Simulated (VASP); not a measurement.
Here is the system:

```yaml
crystal:
  lattice:
    - [4.09356, 0.00000, 0.00000]
    - [-2.04678, 3.54513, 0.00000]
    - [0.00000, 0.00000, 6.75412]
  atoms:
    - { symbol: Mg, position: [0.00000, 0.00000, 0.00000] }
    - { symbol: Al, position: [0.66667, 0.33333, 0.36759] }
    - { symbol: Al, position: [0.33333, 0.66667, 0.63241] }
    - { symbol: Ge, position: [0.66667, 0.33333, 0.75695] }
    - { symbol: Ge, position: [0.33333, 0.66667, 0.24305] }
```

These are PBE GGA, VASP's PBE PAW potentials (set 64) (plane waves; VASP 6.6.1) values and carry that method's errors. Numerical set-up: EDIFF = 1E-2, 400 eV cut-off, 8×8×4 Γ-centred mesh, first-order Methfessel-Paxton smearing of 0.10 eV, potentials Mg Al Ge_d.

Task: What does the run give for the energy per atom (σ→0), pressure, largest force?

Result: 
- energy per atom (σ→0): -3.688 eV/atom
- pressure: 5.96 GPa
- largest force: 0.01177 Ry/bohr

The structure comes from a computed database's Al2MgGe2 entry (P-3m1); how it stands against other phases isn't given here. The cell was not relaxed at this level. The run is one of a series of settings (EDIFF = 1E-2 against the base run), some of them coarse on purpose.
